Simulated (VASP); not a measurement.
A convergence study with VASP on Be2C (antifluorite): one setting is varied, all else stays as given below, so the limit is that of these other settings. The cell's lengths are 1 % over those of the tabulated start and one atom is moved, so it is off equilibrium.

```yaml
crystal:
  lattice:
    - [0.00000, 2.19170, 2.19170]
    - [2.19170, 0.00000, 2.19170]
    - [2.19170, 2.19170, 0.00000]
  atoms:
    - { symbol: Be, position: [0.25000, 0.25000, 0.25000] }
    - { symbol: Be, position: [0.75000, 0.75000, 0.75000] }
    - { symbol: C, position: [0.98617, 0.01383, 0.01383] }
```

Level of theory: PBE GGA, VASP's PBE PAW potentials (set 64) (plane waves; VASP 6.6.1). The tightest run used: 1000 eV cut-off, 10×10×10 Γ-centred mesh, Gaussian smearing of 0.050 eV, potentials Be C.

Gaps are read on the run's mesh, which can miss a band edge.

The settings run are ENCUT = 250; ENCUT = 300; ENCUT = 350; ENCUT = 400; ENCUT = 450; ENCUT = 500; ENCUT = 550; ENCUT = 600; ENCUT = 650; ENCUT = 700; ENCUT = 750; ENCUT = 800; ENCUT = 850; ENCUT = 1000. From which on does the stress (every component) stay within 0.5 GPa of the tightest run?

From ENCUT = 450 on: it is off by 0.17 there and by no more than 0.5 in any finer run, while ENCUT = 400 is off by 1.13.
```tsv
setting	E (eV/atom)	pressure (GPa)	gap on the mesh (eV)	plane waves	difference judged (GPa)
ENCUT = 250	-5.8085	-22.66	0.956	198	16.24
ENCUT = 300	-5.8128	-14.23	1.087	262	7.80
ENCUT = 350	-5.8090	-9.68	1.113	331	3.25
ENCUT = 400	-5.8083	-7.56	1.109	392	1.13
ENCUT = 450	-5.8081	-6.60	1.110	469	0.17
ENCUT = 500	-5.8076	-6.37	1.110	548	0.06
ENCUT = 550	-5.8076	-6.42	1.110	636	0.01
ENCUT = 600	-5.8079	-6.50	1.111	725	0.07
ENCUT = 650	-5.8084	-6.56	1.111	821	0.13
ENCUT = 700	-5.8089	-6.57	1.111	903	0.14
ENCUT = 750	-5.8094	-6.55	1.112	998	0.12
ENCUT = 800	-5.8097	-6.51	1.112	1106	0.08
ENCUT = 850	-5.8099	-6.47	1.112	1243	0.04
ENCUT = 1000	-5.8100	-6.43	1.112	1524	0.00
```

Left out are rungs that failed or repeat a setting and relaxations that didn't move; long series are thinned to 24 rows.

The compound is Be2C in the antifluorite structure. The cell was not relaxed at this level, it is distorted from the ideal structure.
